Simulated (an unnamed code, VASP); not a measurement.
# Cross-check of TaSb between VASP and the unnamed code, part 2 of 2

Aim: how closely do two programs agree when they are given the same cell, functional and k mesh? The cell is generated by rule, not measured, and may not be a known phase. Of the first pair: The two relaxations start from unlike cells of this crystal (the structure described is the unnamed code's start), so only their ends are compared.

VASP 6.6.1 and the unnamed code.

So far: The starting structure; VASP: relaxation of cell and atoms, PBE, pair 1; the unnamed code: relaxation of cell and atoms, PBE, pair 1; Side by side.

### Step 5. VASP: relaxation of cell and atoms, PBE, pair 2

Level of this step: PBE; plane waves and PAW (Ta_pv, Sb); invented cell (VASP).

The relaxed volume is the usual yardstick between codes: in a stiff, nearly cubic crystal its relative difference is about their pressure difference at one cell divided by the bulk modulus. Its start cell is another than that of the pair before, and may be another structure of the material.

File INCAR:

```
SYSTEM = TaSb
PREC = Accurate
ENCUT = 500
EDIFF = 1E-07
NELM = 120
ISMEAR = 0
SIGMA = 0.1
LREAL = .FALSE.
ALGO = Normal
GGA = PE
NBANDS = 14
LASPH = .TRUE.
LORBIT = 11
LWAVE = .FALSE.
LCHARG = .FALSE.
ISIF = 3
IBRION = 2
NSW = 80
EDIFFG = -0.005
GGA_COMPAT = .FALSE.
NELMIN = 4
KPAR = 2
```

File POSCAR:

```
TaSb
1.0
    3.5957940000      0.0000000000      0.0000000000
   -1.7978970000      3.1140490000      0.0000000000
    0.0000000000      0.0000000000      3.7994150000
Ta Sb
1 1
Direct
    0.3333332263      0.6666664526      0.5000001316
    0.9999998930      0.9999997859      0.0000001316
```

File KPOINTS:

```
Automatic mesh
0
Gamma
15 15 12
0 0 0
```

PAW data sets: Ta_pv and Sb (PBE family, release 64).

Run with:

```
$ mpirun -np 2 vasp_std
```

Numbers of over 12 decimals in the logs are rounded to 6 here.

Log:

```text
[... set-up lines as in an earlier step ...]
 entering main loop
       N       E                     dE             d eps       ncg     rms          rms(c)
DAV:   1     0.887380475715E+02    0.88738E+02   -0.77397E+03  5292   0.994E+02
DAV:   2    -0.139781657653E+02   -0.10272E+03   -0.98160E+02  6828   0.259E+02
DAV:   3    -0.165439195592E+02   -0.25658E+01   -0.25202E+01  6318   0.388E+01
DAV:   4    -0.165701415525E+02   -0.26222E-01   -0.26211E-01  6102   0.446E+00
[...]
DAV:  12    -0.158138781304E+02    0.13261E-05   -0.83929E-07  6288   0.779E-03    0.138E-03
DAV:  13    -0.158138778211E+02    0.30933E-06   -0.32525E-08  2964   0.152E-03    0.380E-04
DAV:  14    -0.158138777231E+02    0.98044E-07   -0.63077E-09  2802   0.739E-04
   1 F= -.15813878E+02 E0= -.15813075E+02  d E =-.158139E+02
[...]
N       E                     dE             d eps       ncg     rms          rms(c)
DAV:   1    -0.158140517858E+02   -0.17396E-03   -0.54300E-03  5598   0.766E-01    0.107E-01
[...]
DAV:   6    -0.158138632290E+02    0.26936E-06   -0.48163E-08  3172   0.160E-03    0.160E-04
DAV:   7    -0.158138632411E+02   -0.12114E-07   -0.44085E-09  2742   0.615E-04
   2 F= -.15813863E+02 E0= -.15813059E+02  d E =0.144819E-04
 trial-energy change:    0.000014  1 .order    0.000011   -0.000041    0.000063
 step:   0.3483(harm=  0.3924)  dis= 0.00000  next Energy=   -15.813885 (dE=-0.693E-05)
[...]
N       E                     dE             d eps       ncg     rms          rms(c)
DAV:   1    -0.158139604719E+02   -0.97243E-04   -0.23037E-03  5580   0.498E-01    0.700E-02
DAV:   2    -0.158138945115E+02    0.65960E-04   -0.12481E-04  5580   0.113E-01    0.211E-02
DAV:   3    -0.158138852688E+02    0.92426E-05   -0.14710E-05  6030   0.320E-02    0.780E-03
DAV:   4    -0.158138839508E+02    0.13180E-05   -0.41316E-06  6096   0.165E-02    0.338E-03
DAV:   5    -0.158138842538E+02   -0.30298E-06   -0.13903E-07  5052   0.344E-03    0.199E-03
DAV:   6    -0.158138844530E+02   -0.19916E-06   -0.25417E-08  2742   0.143E-03    0.149E-04
DAV:   7    -0.158138844491E+02    0.38758E-08   -0.43890E-09  2736   0.608E-04
   3 F= -.15813884E+02 E0= -.15813081E+02  d E =-.672604E-05
[...]
reached required accuracy - stopping structural energy minimisation
```

OUTCAR, selected parts (step 5):

```text
  Total       -0.0045139     -0.0045139      0.0081693      0.0000000      0.0000000      0.0000000
  in kB       -0.1699006     -0.1699006      0.3074874      0.0000000      0.0000000      0.0000000
  external PRESSURE =      -0.0107713 kB  Pullay stress =       0.0000000 kB

 POSITION                                       TOTAL-FORCE (eV/Angst)
 -----------------------------------------------------------------------------------
      0.00000      2.07626      1.90029        -0.000000      0.000000      0.000000
      1.79809      3.11439      0.00000         0.000000     -0.000000      0.000000
 -----------------------------------------------------------------------------------
    total drift:                               -0.000000      0.000301     -0.000189

  FREE ENERGIE OF THE ION-ELECTRON SYSTEM (eV)
  ---------------------------------------------------
  free  energy   TOTEN  =       -15.8138844491 eV

  energy  without entropy=      -15.8122779814  energy(sigma->0) =      -15.81308122

[... 1 part as in an earlier step ...]

[... 3 further parts left out ...]
[key lines of the parts left out:]
E-fermi :   8.0571
```

### Step 6. The unnamed code: relaxation of cell and atoms, PBE, pair 2

The same cell, functional, mesh and smearing now go to the unnamed code, which takes its cutoff from its data sets.

The cell is taken from a series of runs on this material, whose earlier steps may have relaxed, scaled, displaced or heated it; both programs get it as it stands.

File input.yaml:

```yaml
crystal:
  lattice:
    - [3.5957935848, 0.0, 0.0]
    - [-1.7978967924, 3.1140485912, 0.0]
    - [0.0, 0.0, 3.7994152746]
  atoms:
    - { symbol: Ta, position: [0.3333333333, 0.6666666667, 0.5] }
    - { symbol: Sb, position: [0.0, 0.0, 0.0] }
kpoints:
  mp_grid: { grid: [15, 15, 12] }
hamiltonian:
  xc: pbe
scf:
  occupations: { method: gaussian, width: 0.1 }
output:
  forces: true
  stress: true
  eigenvalues: true
  write_density: true
  write_potential: true
  elf: true
  volumetric_format: npy
relax:
  adjacent_minimum: "off"
  f_tol: 0.005
  max_steps: 80
  cell: { stress_tol: 0.05 }
```

Run with:

```
$ dft run input.yaml --threads 4 --pin off --max-ram 8192MiB --backend cpu --events-out ev --progress --plain --runs-dir out
```

Log:

```text
[...]
Crystal: 2 atoms, lattice volume = 42.544 Å³
Basis set: ecut = 420 eV, 829 PW (Γ), exchange–correlation on 50×50×54 points (8 copies of the dense FFT grid, shifted against one another)
Bands: 18, of which v1, the nominal top of the filled ones, is band 14 counted from 1 (13 counted from 0)
Symmetry: 12 space group operations
[...]
k-points: 189 of 2700 (time reversal used)
[...]
k-point 188: bands = [... 10 lower, 10.6727, 11.3224, 12.6284, 14.8846, 16.9643, 17.7169, 19.2194, 19.9512]
--- Relaxed structure (1 steps of the walk, 1 accepted, 1 SCFs on fresh bases) ---
[...]
cell:  # Å, volume = 42.5439 Å³
    - [3.595794, 0.0, 0.0]
    - [-1.797897, 3.114049, 0.0]
    - [0.0, 0.0, 3.7994152746]
  atoms:
    - { symbol: Ta, position: [0.333333, 0.666667, 0.5] }
    - { symbol: Sb, position: [0.0, -2.7755575615628914e-17, 0.0] }
[key lines of the parts left out:]
SCF converged after 7 iterations
Free energy (F): -16416.606846 eV
Fermi energy:    15.617960 eV
P = ⅓ Tr σ = 0.0175 GPa (0.175 kbar)
```

Elapsed: 8.6 s, on 4 threads of Arm Neoverse V1, shared host; peak memory 0.49 GiB.

### Step 7. Side by side

What differs besides the data sets and the points named for the pairs above, as far as they apply: the data sets hold 28 valence electrons in the unnamed code (on its default PAW (the set named soft_2) files) and 16 in VASP. Total energies have different zeros and are not compared.

Both answers:

| quantity | unnamed code | VASP | difference |
| --- | --- | --- | --- |
| volume (Å³) | 42.54 | 42.57 | -0.05 % |
| edge a after relaxation, in the typed setting (Å) | 3.596 | 3.596 | -0.01 % |
| edge c after relaxation, in the typed setting (Å) | 3.799 | 3.801 | -0.03 % |

### Step 8. The unnamed code: relaxation, PBE

This run makes the geometry at which the two programs are then compared.

The structure compared here is the end of the unnamed-code relaxation.

File input.yaml:

```yaml
crystal:
  lattice:
    - [3.5953575337, 0.0, 0.0]
    - [-1.7976787669, 3.1136709599, 0.0]
    - [0.0, 0.0, 3.8002572854]
  atoms:
    - { symbol: Ta, position: [0.3333333333, 0.6666666667, 0.5] }
    - { symbol: Sb, position: [0.0, 0.0, 0.0] }
kpoints:
  mp_grid: { grid: [15, 15, 12] }
hamiltonian:
  xc: pbe
scf:
  occupations: { method: methfessel_paxton, width: 0.2 }
output:
  forces: true
  stress: true
  eigenvalues: true
relax:
  adjacent_minimum: "off"
  f_tol: 0.001
  max_steps: 60
  cell: { stress_tol: 0.05, p_target: 20.0 }
```

Log:

```text
[...]
Crystal: 2 atoms, lattice volume = 42.543 Å³
Basis set: ecut = 420 eV, 829 PW (Γ), exchange–correlation on 50×50×54 points (8 copies of the dense FFT grid, shifted against one another)
Bands: 18, of which v1, the nominal top of the filled ones, is band 14 counted from 1 (13 counted from 0)
Symmetry: 12 space group operations
[...]
k-points: 189 of 2700 (time reversal used)
[...]
k-point 188: bands = [... 10 lower, 12.4531, 13.6625, 14.7317, 17.1023, 19.4219, 20.9570, 22.5853, 23.3859]
--- Relaxed structure (5 steps of the walk, 5 accepted, 1 SCFs on fresh bases) ---
[...]
cell:  # Å, volume = 37.6006 Å³
    - [3.381119, 2.7147435399764742e-11, 0.0]
    - [-1.690559, 2.928135, 0.0]
    - [0.0, 0.0, 3.797894]
  atoms:
    - { symbol: Ta, position: [0.333333, 0.666667, 0.5] }
    - { symbol: Sb, position: [0.0, -2.7755575615628914e-17, 0.0] }
[key lines of the parts left out:]
SCF converged after 5 iterations
Free energy (F): -16416.329421 eV
Fermi energy:    18.237618 eV
P = ⅓ Tr σ = 19.9869 GPa (199.869 kbar)
```

Run time: 21 s. Hardware: 4 threads of Arm Neoverse V1, shared host; peak memory 0.5 GiB.

### Step 9. VASP: single point, PBE

The same cell, functional, mesh and smearing now go to VASP, with its own data sets.

File INCAR:

```
SYSTEM = TaSb
PREC = Accurate
ENCUT = 500
EDIFF = 1E-06
NELM = 120
ISMEAR = 1
SIGMA = 0.2
LREAL = .FALSE.
ALGO = Normal
GGA = PE
NBANDS = 14
LASPH = .TRUE.
LORBIT = 11
LWAVE = .FALSE.
LCHARG = .FALSE.
ISIF = 2
GGA_COMPAT = .FALSE.
KPAR = 2
```

File POSCAR:

```
TaSb
1.0
    3.3811189372      0.0000000000      0.0000000000
   -1.6905594686      2.9281348929      0.0000000000
    0.0000000000      0.0000000000      3.7978944623
Ta Sb
1 1
Direct
    0.3333333333      0.6666666667      0.5000000000
    1.0000000000      0.0000000000      0.0000000000
```

KPOINTS is that of step 5.

Run with:

```
$ mpirun -np 2 vasp_std
```

Log:

```text
[... set-up lines as in an earlier step ...]
 entering main loop
       N       E                     dE             d eps       ncg     rms          rms(c)
DAV:   1     0.924151833729E+02    0.92415E+02   -0.78388E+03  5300   0.101E+03
DAV:   2    -0.134437677795E+02   -0.10586E+03   -0.10107E+03  6756   0.268E+02
DAV:   3    -0.160824066458E+02   -0.26386E+01   -0.25981E+01  6348   0.403E+01
DAV:   4    -0.161075287448E+02   -0.25122E-01   -0.25115E-01  6126   0.446E+00
[...]
DAV:  10    -0.155340699141E+02   -0.84546E-05   -0.92257E-05  6596   0.859E-02    0.277E-02
DAV:  11    -0.155340685620E+02    0.13522E-05   -0.44669E-06  5700   0.170E-02    0.733E-03
DAV:  12    -0.155340679889E+02    0.57304E-06   -0.30411E-07  3048   0.491E-03
   1 F= -.15534068E+02 E0= -.15534351E+02  d E =0.847637E-03
```

Hardware: 2 MPI ranks of Intel Xeon Platinum 8488C (Sapphire Rapids), shared host.

From OUTCAR (step 9):

```text
  Total        4.7069869      4.7069869      4.7362109      0.0000000      0.0000000      0.0000000
  in kB      200.5668503    200.5668503    201.8120982      0.0000000      0.0000000      0.0000000
  external PRESSURE =     200.9819329 kB  Pullay stress =       0.0000000 kB

 POSITION                                       TOTAL-FORCE (eV/Angst)
 -----------------------------------------------------------------------------------
     -0.00000      1.95209      1.89895         0.000000      0.000000      0.000000
      0.00000      0.00000      0.00000         0.000000     -0.000000      0.000000
 -----------------------------------------------------------------------------------
    total drift:                                0.000000     -0.000000     -0.000000

  FREE ENERGIE OF THE ION-ELECTRON SYSTEM (eV)
  ---------------------------------------------------
  free  energy   TOTEN  =       -15.5340679889 eV

  energy  without entropy=      -15.5349156257  energy(sigma->0) =      -15.53435053

[... 1 part as in an earlier step ...]

[... 2 further parts left out ...]
[key lines of the parts left out:]
E-fermi :   9.7052
```

The run ends at a pressure of 20.10 GPa.

### Step 10. Side by side

What differs besides the data sets and the points named for the pairs above, as far as they apply: the data sets hold 28 valence electrons in the unnamed code (on its default PAW (the set named soft_2) files) and 16 in VASP; the unnamed code's pressure holds a Pulay correction, VASP's none. Total energies have different zeros and are not compared.

The two programs side by side:

| quantity | unnamed code | VASP | difference |
| --- | --- | --- | --- |
| pressure (GPa) | 19.99 | 20.10 | -0.11 |

### Step 11. Outcome

```yaml
difference_in_volume_relaxation_of_cell_and_atoms_pbe_pair_1: -0.16 %
difference_in_volume_relaxation_of_cell_and_atoms_pbe_pair_2: -0.053 %
difference_in_pressure_single_point_pbe: -0.11 GPa
```

The difference in volume is -0.16 % (relaxation of cell and atoms, PBE, pair 1), within the 1.2 % picked in this series as the mark of a large difference, as far as the stopping tolerances let one tell. The data sets hold unlike numbers of valence electrons (28 in the unnamed code and 16 in VASP), so part of the differences may come from the potentials. How closely two codes agree says nothing of how well the functional describes the real material.

[Lines on the potential files, build, host, timing and source positions are cut from VASP's logs without a mark.]

[Logs are printed without paths, hosts, clocks, repeated set-up lines and the standing remarks that a program may print on its own settings, such as how far it seeks lower states.]

[Hosts, paths, dates, database ids (printed as entryN), source tags and the programs' standing remarks are cut or masked in the printed files.]

[VASP runs that did not converge can be left out without a line of their own.]
